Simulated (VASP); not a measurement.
# AsP (NiAs type) (P6_3/mmc) in VASP: a series of runs

Runs on AsP (NiAs type). Level: PBEsol. Tasks: electric field gradients, single point.

All numbers are computed with VASP 6.6.1; they aren't measurements. Logs are shortened: lines on timing, memory, paths and dates and some standing lists are left out, and cuts for length are marked.

## 1. The cell of the first run

The structure is hexagonal, space group P6_3/mmc (No. 194). The conventional cell has a = 3.517 Å, b = 3.517 Å, c = 6.520 Å, α = 90.00°, β = 90.00°, γ = 120.00°. Within 3.6 Å of As (site symmetry -3m) lie 6 P at 2.60 Å and 8 As at 3.26 to 3.52 Å. P (site symmetry -6m2) has 6 As at 2.60 Å and 6 P at 3.52 Å within 3.6 Å.

## 2. Electric field gradients, PBEsol

File INCAR:

```
SYSTEM = AsP
ALGO = Normal
EDIFF = 1E-8
ENCUT = 520
GGA = PS
ISIF = 2
ISMEAR = -1
LASPH = .True.
LCHARG = .False.
LEFG = .True.
LREAL = .False.
LWAVE = .False.
NBANDS = 18
NELM = 100
PREC = Accurate
SIGMA = 0.05
```

File KPOINTS:

```
k-points
0
Gamma
  12 12 7
  0 0 0
```

File POSCAR:

```
AsP
1.0
    3.5169831028      0.0000000000      0.0000000000
   -1.7584915514      3.0457967117      0.0000000000
    0.0000000000      0.0000000000      6.5197774633
As P
2 2
Direct
    0.0000000000      0.0000000000      0.0000000000
    0.0000000000      0.0000000000      0.5000000000
    0.3333333333      0.6666666667      0.2500000000
    0.6666666667      0.3333333333      0.7500000000
```

Potentials or basis: VASP PAW PBE potentials, release 64 (As, P).

Command:

```sh
$ cat potpaw_PBE.64/As/POTCAR potpaw_PBE.64/P/POTCAR > POTCAR
$ mpirun -np 1 vasp_std > vasp.out
```

OUTCAR:

```text
SYSTEM = AsP
   EDIFF = 1E-8
   ENCUT = 520
   GGA = PS
   ISIF = 2
   ISMEAR = -1
   LASPH = .True.
   LREAL = .False.
   NELM = 100
   PREC = Accurate

 ion  position               nearest neighbor table
   1  0.000  0.000  0.000-   3 2.60   4 2.60   3 2.60   4 2.60   4 2.60   3 2.60
   2  0.000  0.000  0.500-   3 2.60   4 2.60   3 2.60   4 2.60   4 2.60   3 2.60
   3  0.333  0.667  0.250-   1 2.60   2 2.60   1 2.60   2 2.60   1 2.60   2 2.60
   4  0.667  0.333  0.750-   1 2.60   2 2.60   1 2.60   2 2.60   1 2.60   2 2.60

  LATTYP: Found a hexagonal cell.
 ALAT       =     3.5169831028
 C/A-ratio  =     1.8537983473

  Lattice vectors:

 A1 = (   3.5169831028,   0.0000000000,   0.0000000000)
 A2 = (  -1.7584915514,   3.0457967117,   0.0000000000)
 A3 = (   0.0000000000,   0.0000000000,   6.5197774633)

Analysis of symmetry for initial positions (statically):
=====================================================================
 Subroutine PRICEL returns:
 Original cell was already a primitive cell.

 Routine SETGRP: Setting up the symmetry group for a
 hexagonal supercell.

 Subroutine GETGRP returns: Found 24 space group operations
 (whereof 12 operations were pure point group operations)
 out of a pool of 24 trial point group operations.

The static configuration has the point symmetry D_3d.
 The point group associated with its full space group is D_6h.

Analysis of symmetry for dynamics (positions and initial velocities):
=====================================================================
 Subroutine PRICEL returns:
 Original cell was already a primitive cell.

 Routine SETGRP: Setting up the symmetry group for a
 hexagonal supercell.

 Subroutine GETGRP returns: Found 24 space group operations
 (whereof 12 operations were pure point group operations)
 out of a pool of 24 trial point group operations.

The dynamic configuration has the point symmetry D_3d.
 The point group associated with its full space group is D_6h.

 Subroutine INISYM returns: Found 24 space group operations
 (whereof 12 operations are pure point group operations),
 and found     1 'primitive' translations

----------------------------------------------------------------------------------------

                                     Primitive cell

  volume of cell :      69.8400

  direct lattice vectors                    reciprocal lattice vectors
     3.516983103  0.000000000  0.000000000     0.284334605  0.164160661  0.000000000
    -1.758491551  3.045796712  0.000000000     0.000000000  0.328321321  0.000000000
     0.000000000  0.000000000  6.519777463     0.000000000  0.000000000  0.153379468

  length of vectors
     3.516983103  3.516983103  6.519777463     0.328321321  0.328321321  0.153379468

  position of ions in fractional coordinates (direct lattice)
     0.000000000  0.000000000  0.000000000
     0.000000000  0.000000000  0.500000000
     0.333333333  0.666666667  0.250000000
     0.666666667  0.333333333  0.750000000

  ion indices of the primitive-cell ions
   primitive index   ion index
                 1           1
                 2           2
                 3           3
                 4           4

----------------------------------------------------------------------------------------

 KPOINTS: k-points

Automatic generation of k-mesh.
 Grid dimensions read from file:
 generate k-points for:   12   12    7

 Generating k-lattice:

  Cartesian coordinates                     Fractional coordinates (reciprocal lattice)
     0.023694550  0.013680055  0.000000000     0.083333333  0.000000000  0.000000000
     0.000000000  0.027360110  0.000000000     0.000000000  0.083333333  0.000000000
     0.000000000  0.000000000  0.021911353     0.000000000  0.000000000  0.142857143

  Length of vectors
     0.027360110  0.027360110  0.021911353

  Shift w.r.t. Gamma in fractional coordinates (k-lattice)
     0.000000000  0.000000000  0.000000000

 Subroutine IBZKPT returns following result:
 ===========================================

 Found     76 irreducible k-points:

 Following reciprocal coordinates:
            Coordinates               Weight
  0.000000  0.000000  0.000000      1.000000
  0.083333  0.000000  0.000000      6.000000
  0.166667  0.000000  0.000000      6.000000
  0.250000  0.000000  0.000000      6.000000
  0.333333 -0.000000  0.000000      6.000000
  0.416667  0.000000  0.000000      6.000000
[... 16 lines left out ...]
  0.250000  0.000000  0.142857     12.000000
  0.333333 -0.000000  0.142857     12.000000
 [... further k-points ...]
   k-points           NKPTS =     76   k-points in BZ     NKDIM =     76   number of bands    NBANDS=     18
   number of dos      NEDOS =    301   number of ions     NIONS =      4
   total plane-waves  NPLWV =  37632
   dimension x,y,z NGX =    28 NGY =   28 NGZ =   48
   dimension x,y,z NGXF=    56 NGYF=   56 NGZF=   96
   ions per type =               2   2
   NGX,Y,Z   is equivalent  to a cutoff of  13.24, 13.24, 12.24 a.u.
   NGXF,Y,Z  is equivalent  to a cutoff of  26.47, 26.47, 24.48 a.u.
 SYSTEM =  AsP
   PREC   = accura    normal or accurate (medium, high low for compatibility)
   ISTART =      0    job   : 0-new  1-cont  2-samecut
   ICHARG =      2    charge: 1-file 2-atom 10-const
   ISPIN  =      1    spin polarized calculation?
   LNONCOLLINEAR =      F non collinear calculations
   LSORBIT =      F    spin-orbit coupling
   LASPH  =      T    aspherical Exc in radial PAW
   ENCUT  =  520.0 eV  38.22 Ry    6.18 a.u.   6.54  6.54 12.12*2*pi/ulx,y,z
   NELM   =    100;   NELMIN=  2; NELMDL= -5     # of ELM steps
   EDIFF  = 0.1E-07   stopping-criterion for ELM
   LREAL  =      F    real-space projection
   EDIFFG = 0.1E-06   stopping-criterion for IOM
   NSW    =      0    number of steps for IOM
   IBRION =     -1    ionic relax: 0-MD 1-quasi-New 2-CG
   NFREE  =      0    steps in history (QN), initial steepest desc. (CG)
   ISIF   =      2    stress and relaxation
   ISYM   =      2    0-nonsym 1-usesym 2-fastsym
   POTIM  = 0.5000    time-step for ionic-motion
   TEBEG  =    0.0;   TEEND  =   0.0 temperature during run
   PSTRESS=    0.0 pullay stress
   NELECT =      20.0000    total number of electrons
   NUPDOWN=      -1.0000    fix difference up-down
   EMIN   =  10.00;   EMAX   =-10.00  energy-range for DOS
   EFERMI =   0.00;   METHOD = LEGACY
   ISMEAR =    -1;   SIGMA  =   0.05  broadening in eV -4-tet -1-fermi 0-gaus
   EFERMI_NEDOS =   21; number of points for ismear=-14 and -15
   IALGO  =     38    algorithm
   IMIX   =      4    mixing-type and parameters
     AMIX     =   0.40;   BMIX     =  1.00
     AMIX_MAG =   1.60;   BMIX_MAG =  1.00
  volume/ion in A,a.u.               =      17.46       117.83
  Fermi-wavevector in a.u.,A,eV,Ry     =   1.079071  2.039149 15.842556  1.164395
  Thomas-Fermi vector in A             =   2.215027
   LORBIT       =      0    0 simple, 1 ext, 2 COOP (PROOUT), +10 PAW based schemes
   GGA     = PS    functional components
   LHFCALC =     F    Hartree Fock is set to
   AEXX    =    0.0000 exact exchange contribution
   IVDW    =     0    specifies the selected vdW correction
   LEPSILON=     F    determine dielectric tensor
   LRPA    =     F    only Hartree local field effects (RPA)
 non-spin polarized calculation
  energy-cutoff  :      520.00
  volume of cell :       69.84
 maximum number of plane-waves:      1914
 NGX is ok and might be reduce to    28
   NGX = 13   NGY = 13   NGZ = 25

 number of electron      19.9999999 magnetization

 Free energy of the ion-electron system (eV)
  ---------------------------------------------------
  ext. energy  EPLUGINS =         0.00000000
  ---------------------------------------------------
  free energy    TOTEN  =       -20.78171307 eV

  energy without entropy =      -20.76714232  energy(sigma->0) =      -20.77442770

 E-fermi :   7.3910     XC(G=0): -10.8545

 val. band max:        7.3902190249   @ k =   0.4167   0.1667   0.4286
 cond. band min:       7.4051939346   @ k =   0.2500   0.2500   0.0000
 fundamental gap:      0.0149749098
 Fermi energy:         7.3910495430

 k-point     1 :       0.0000    0.0000    0.0000
  band No.  band energies     occupation
      1      -8.2954      2.00000
      2      -5.2380      2.00000
      3      -4.7834      2.00000
      4       3.0785      2.00000
      5       4.1379      2.00000
      6       5.5380      2.00000
[... 10 lines left out ...]
     17      13.1254      0.00000
     18      13.7124      0.00000

 k-point     2 :       0.0833    0.0000    0.0000
  band No.  band energies     occupation
      1      -8.1963      2.00000
      2      -5.1468      2.00000
      3      -4.6947      2.00000
      4       2.5571      2.00000
      5       4.2100      2.00000
      6       5.2261      2.00000
[... 10 lines left out ...]
     17      12.3258      0.00000
     18      13.0945      0.00000

 k-point     3 :       0.1667    0.0000    0.0000
  band No.  band energies     occupation
      1      -7.9011      2.00000
      2      -4.8778      2.00000
      3      -4.4358      2.00000
      4       1.3667      2.00000
      5       4.3236      2.00000
      6       4.3689      2.00000
[... 10 lines left out ...]
     17      12.6020      0.00000
     18      13.0801      0.00000

 k-point     4 :       0.2500    0.0000    0.0000
  band No.  band energies     occupation
      1      -7.4166      2.00000
      2      -4.4483      2.00000
      3      -4.0377      2.00000
      4      -0.0169      2.00000
      5       2.9948      2.00000
      6       3.7156      2.00000
[... 375 lines left out ...]
      4       1.2048      2.00000
      5       3.6679      2.00000
      6       4.5298      2.00000
[... 10 lines left out ...]
     17      13.0902      0.00000
     18      13.2504      0.00000

 k-point    23 :       0.2500    0.0000    0.1429
  band No.  band energies     occupation
      1      -7.3503      2.00000
      2      -5.0853      2.00000
      3      -3.3070      2.00000
      4      -0.0337      2.00000
      5       2.6109      2.00000
      6       4.1441      2.00000
[... 10 lines left out ...]
     17      13.7170      0.00000
     18      14.5148      0.00000

 k-point    24 :       0.3333   -0.0000    0.1429
  band No.  band energies     occupation
      1      -6.6969      2.00000
      2      -4.5195      2.00000
      3      -2.9755      2.00000
      4      -1.2220      2.00000
      5       1.3871      2.00000
      6       2.8590      2.00000
[... 10 lines left out ...]
     17      13.7941      0.00000
     18      15.4189      0.00000

 [... further k-points ...]

------------------------ aborting loop because EDIFF is reached ----------------------------------------

  FORCE on cell =-STRESS in cart. coord.  units (eV):
  Direction    XX          YY          ZZ          XY          YZ          ZX
  --------------------------------------------------------------------------------------
  -------------------------------------------------------------------------------------
  Total        0.1066224      0.1066224      0.1524105      0.0000000     -0.0000000      0.0000000
  in kB        2.4459931      2.4459931      3.4964038      0.0000000     -0.0000000      0.0000000
  external PRESSURE =       2.7961300 kB  Pullay stress =       0.0000000 kB

 VOLUME and BASIS-vectors are now :
 -----------------------------------------------------------------------------
  energy-cutoff  :      520.00
  volume of cell :       69.84
      direct lattice vectors                 reciprocal lattice vectors
     3.516983103  0.000000000  0.000000000     0.284334605  0.164160661  0.000000000
    -1.758491551  3.045796712  0.000000000     0.000000000  0.328321321  0.000000000
     0.000000000  0.000000000  6.519777463     0.000000000  0.000000000  0.153379468

 POSITION                                       TOTAL-FORCE (eV/Angst)
 -----------------------------------------------------------------------------------
      0.00000      0.00000      0.00000         0.000000      0.000000      0.000000
      0.00000      0.00000      3.25989         0.000000      0.000000      0.000000
     -0.00000      2.03053      1.62994         0.000000      0.000000      0.000000
      1.75849      1.01527      4.88983        -0.000000     -0.000000      0.000000
 -----------------------------------------------------------------------------------
    total drift:                                0.000000     -0.000000     -0.000000

  FREE ENERGIE OF THE ION-ELECTRON SYSTEM (eV)
  ---------------------------------------------------
  free  energy   TOTEN  =       -20.7817130719 eV

  energy  without entropy=      -20.7671423204  energy(sigma->0) =      -20.77442770

 Electric field gradients (V/A^2)
---------------------------------------------------------------------
 ion       V_xx      V_yy      V_zz      V_xy      V_xz      V_yz
---------------------------------------------------------------------
   1     -17.187   -17.187    34.374     0.000     0.000    -0.000
   2     -17.187   -17.187    34.374     0.000    -0.000     0.000
   3      -6.620    -6.619    13.239     0.000     0.000    -0.000
   4      -6.620    -6.619    13.239     0.000    -0.000    -0.000
---------------------------------------------------------------------

 Electric field gradients after diagonalization (V/A^2)
 (convention: |V_zz| > |V_xx| > |V_yy|)
----------------------------------------------------------------------
 ion       V_xx      V_yy      V_zz     asymmetry (V_yy - V_xx)/ V_zz
----------------------------------------------------------------------
   1     -17.187   -17.187    34.374       0.000
   2     -17.187   -17.187    34.374       0.000
   3      -6.620    -6.619    13.239       0.000
   4      -6.620    -6.619    13.239       0.000
----------------------------------------------------------------------

           NMR quadrupolar parameters

 Cq : quadrupolar parameter    Cq=e*Q*V_zz/h
 eta: asymmetry parameters     (V_yy - V_xx)/ V_zz
 Q  : nuclear electric quadrupole moment in mb (millibarn)
----------------------------------------------------------------------
 ion       Cq(MHz)       eta       Q (mb)
----------------------------------------------------------------------
   1       0.083       0.000       1.000
   2       0.083       0.000       1.000
   3       0.032       0.000       1.000
   4       0.032       0.000       1.000
----------------------------------------------------------------------
```

Wall time 45 s (1 thread of Intel Xeon 6975P-C (Granite Rapids), shared host); peak memory 0.23 GiB.

What came out:

| Property | Result |
| --- | --- |
| Free energy | -20.7817 eV |
| Pressure | 0.3 GPa |
| Band gap on the k mesh | zero (bands 10 and 11 overlap by 1.82 eV) |
| Largest electric field gradient by atom | As +34.4; P +13.2 V/Å² |

Levels at points of the mesh, in eV from the Fermi level:
```
           k point  band 8  band 9  band 10  band 11  band 12  band 13
(0.00, 0.00, 0.00)   -0.41   -0.41     1.02     1.02     1.23     2.30
(0.50, 0.00, 0.00)   -0.99   -0.98    -0.97    -0.76     0.26     0.33
```

Electric field gradients, principal values (V/Å²):
| atom | least | middle | greatest (by size) |
| --- | --- | --- | --- |
| 1 As | -17.187 | -17.187 | 34.374 |
| 2 As | -17.187 | -17.187 | 34.374 |
| 3 P | -6.619 | -6.620 | 13.239 |
| 4 P | -6.619 | -6.620 | 13.239 |

Caveat: without QUAD_EFG the Cq values of the log hold for a quadrupole moment of 1 mb, not for the nuclei; the PAW data sets were made with another functional, which shifts forces and pressure a little.

## 3. Single point, PBEsol

POSCAR is that of step 2.

File INCAR.step1:

```
SYSTEM = AsP
  ALGO = Normal
  EDIFF = 1E-6
  ENCUT = 520
  GGA = PS
  ISIF = 2
  ISMEAR = -1
  LASPH = .True.
  LCHARG = .True.
  LREAL = .False.
  LWAVE = .False.
  NBANDS = 18
  NELM = 60
  PREC = Accurate
  SIGMA = 0.05
```

File KPOINTS.step1:

```
k-points
0
Gamma
  12 12 7
  0 0 0
```

File INCAR.step2:

```
SYSTEM = AsP
  ALGO = Normal
  EDIFF = 1E-6
  ENCUT = 520
  GGA = PS
  ICHARG = 11
  ISIF = 2
  ISMEAR = -5
  LASPH = .True.
  LCHARG = .False.
  LORBIT = 10
  LREAL = .False.
  LWAVE = .False.
  NBANDS = 18
  NEDOS = 2001
  NELM = 60
  PREC = Accurate
  SIGMA = 0.05
```

File KPOINTS.step2:

```
k-points
0
Gamma
  18 18 11
  0 0 0
```

Potentials or basis: VASP PAW PBE potentials, release 64 (As, P).

Command:

```sh
$ cat potpaw_PBE.64/As/POTCAR potpaw_PBE.64/P/POTCAR > POTCAR
$ cp INCAR.step1 INCAR
$ cp KPOINTS.step1 KPOINTS
$ mpirun -np 1 vasp_std > vasp.out
$ cp INCAR.step2 INCAR
$ cp KPOINTS.step2 KPOINTS
$ mpirun -np 1 vasp_std > vasp.out
```

Run time: 91 s. Hardware: 1 thread of Intel Xeon 6975P-C (Granite Rapids), shared host; peak memory 0.36 GiB.

The run converged. Its results:

```
Valence electrons inside the program's atomic spheres : As 2.67; P 2.40
```

Levels at points of the mesh, in eV from the Fermi level:
```csv
k point,band 7,band 8,band 9,band 10,band 11,band 12,band 13,band 14
"(0.00, 0.00, 0.00)",-1.82,-0.38,-0.38,1.06,1.06,1.26,2.34,2.94
"(0.50, 0.00, 0.00)",-4.07,-0.95,-0.94,-0.93,-0.73,0.30,0.36,3.89
```

Caveat: the PAW data sets were made with another functional, which shifts forces and pressure a little; tetrahedron occupations give inexact forces and stress in metals.
